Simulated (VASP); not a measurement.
```yaml
crystal:
  lattice:
    - [0.00000, 2.71970, 2.71970]
    - [2.71970, 0.00000, 2.71970]
    - [2.71970, 2.71970, 0.00000]
  atoms:
    - { symbol: Ce, position: [0.00000, 0.00000, 0.00000] }
    - { symbol: O, position: [0.25000, 0.25000, 0.25000] }
    - { symbol: O, position: [0.75000, 0.75000, 0.75000] }
```

Computed with rev-vdW-DF2, VASP's PBE PAW potentials (set 64) (plane waves; VASP). Run with 520 eV cut-off, 8×8×8 Γ-centred mesh, tetrahedra with Blöchl corrections, potentials Ce O.

Problem. Tabulate the total density of states (states/eV per cell) against energy (eV; zero at the valence-band maximum or, without a gap, the Fermi level), from the valence band up into the gap.

Solution. 
```
E (eV) | DOS (states/eV)
    -9.96 |  0.00
    -9.41 |  0.00
    -8.76 |  0.00
    -8.12 |  0.00
    -7.56 |  0.00
    -7.01 |  0.00
    -6.36 |  0.00
    -5.71 |  0.00
    -5.16 |  0.00
    -4.61 |  0.00
    -3.96 |  0.00
    -3.31 | ## 1.54
    -2.76 | ###### 4.64
    -2.21 | #### 3.11
    -1.56 | #### 2.58
    -0.91 | ###### 4.72
    -0.36 | ####### 4.87
     0.19 |  0.00
     0.84 |  0.00
     1.49 |  0.00
```
Within 2 eV below the valence-band maximum the largest weight inside VASP's projection spheres is O p.

The empty Ce 4f bands begin 1.88 eV above the valence-band maximum. The table stops short of them, since the run held only four empty bands, too few for the seven 4f bands.

The compound is CeO2 in the fluorite structure. It was relaxed first. The run is not spin-polarised, so no magnetic state was tried.
